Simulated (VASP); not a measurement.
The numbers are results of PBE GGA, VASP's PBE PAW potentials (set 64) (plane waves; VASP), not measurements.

VASP ran on this input.

### INCAR
```
SYSTEM = Rh
PREC = Accurate
ENCUT = 300
EDIFF = 1E-6
NELM = 100
ALGO = Normal
LREAL = .FALSE.
LASPH = .TRUE.
ISMEAR = 0
SIGMA = 0.1
GGA = PE
LMAXMIX = 4
LWAVE = .FALSE.
LCHARG = .FALSE.
ISIF = 2
NEDOS = 601
LORBIT = 11
```

### KPOINTS
```
kpoints
0
Gamma
18 18 18
0.5 0.5 0.5
```

POSCAR:
```
Rh
1
    0.0000000000     1.8850970000     1.8850970000
    1.8850970000     0.0000000000     1.8850970000
    1.8850970000     1.8850970000     0.0000000000
Rh
1
Direct
  0.0000000000   0.0000000000   0.0000000000
```

POTCAR, in this order: Rh_pv (PBE.64 set). Program: vasp_std.

The resulting files:

### OSZICAR
```
       N       E                     dE             d eps       ncg     rms          rms(c)
DAV:   1     0.732799011684E+02    0.73280E+02   -0.70757E+03 13093   0.990E+02
DAV:   2    -0.684896853310E+01   -0.80129E+02   -0.76625E+02 13074   0.298E+02
DAV:   3    -0.772105724180E+01   -0.87209E+00   -0.86914E+00 14535   0.358E+01
DAV:   4    -0.772535431470E+01   -0.42971E-02   -0.42968E-02 13556   0.250E+00
DAV:   5    -0.772541228868E+01   -0.57974E-04   -0.57974E-04 14374   0.264E-01    0.107E+01
DAV:   6    -0.726582889801E+01    0.45958E+00   -0.10210E+00 13077   0.151E+01    0.395E+00
DAV:   7    -0.724536331279E+01    0.20466E-01   -0.24686E-02 14178   0.204E+00    0.180E+00
DAV:   8    -0.724156057491E+01    0.38027E-02   -0.36085E-03 13002   0.968E-01    0.203E-01
DAV:   9    -0.724144287379E+01    0.11770E-03   -0.77573E-05 14589   0.137E-01    0.155E-02
DAV:  10    -0.724144550134E+01   -0.26275E-05   -0.17961E-06 11322   0.169E-02    0.174E-03
DAV:  11    -0.724144545003E+01    0.51312E-07   -0.16060E-07  6999   0.569E-03
   1 F= -.72414455E+01 E0= -.72386017E+01  d E =-.568751E-02
```

### OUTCAR
```
------------------------ aborting loop because EDIFF is reached ----------------------------------------
  FORCE on cell =-STRESS in cart. coord.  units (eV):
  Direction    XX          YY          ZZ          XY          YZ          ZX
  --------------------------------------------------------------------------------------
  Total        1.1056356      1.1056356      1.1056356     -0.0000000      0.0000000      0.0000000
  in kB      132.2182790    132.2182790    132.2182790     -0.0000000      0.0000000      0.0000000
  external PRESSURE =     132.2182790 kB  Pullay stress =       0.0000000 kB
  volume of cell :       13.40
      direct lattice vectors                 reciprocal lattice vectors
     0.000000000  1.885097000  1.885097000    -0.265238341  0.265238341  0.265238341
     1.885097000  0.000000000  1.885097000     0.265238341 -0.265238341  0.265238341
     1.885097000  1.885097000  0.000000000     0.265238341  0.265238341 -0.265238341
 POSITION                                       TOTAL-FORCE (eV/Angst)
 -----------------------------------------------------------------------------------
      0.00000      0.00000      0.00000         0.000000      0.000000     -0.000000
 -----------------------------------------------------------------------------------
    total drift:                                0.000000      0.000000      0.000000
  FREE ENERGIE OF THE ION-ELECTRON SYSTEM (eV)
  ---------------------------------------------------
  free  energy   TOTEN  =        -7.2414454500 eV

  energy  without entropy=       -7.2357579363  energy(sigma->0) =       -7.23860169

 total charge

# of ion       s       p       d       tot
------------------------------------------
    1        0.425   6.317   7.082  13.825
```
(Selected blocks of OUTCAR.)

At this cut-off the stress carries a Pulay error, which pulls relaxed volumes low.

The structure is fcc Rh from a computed database's entry with its cell scaled, and the large positive pressure shows that it is compressed at this level; how it stands against other phases isn't given here. The cell was not relaxed at this level. The run is one of a series of settings (NEDOS = 601, KPOINTS 18×18×18 Γ-centred mesh shifted by (0.5, 0.5, 0.5) against the base run), some of them coarse on purpose.
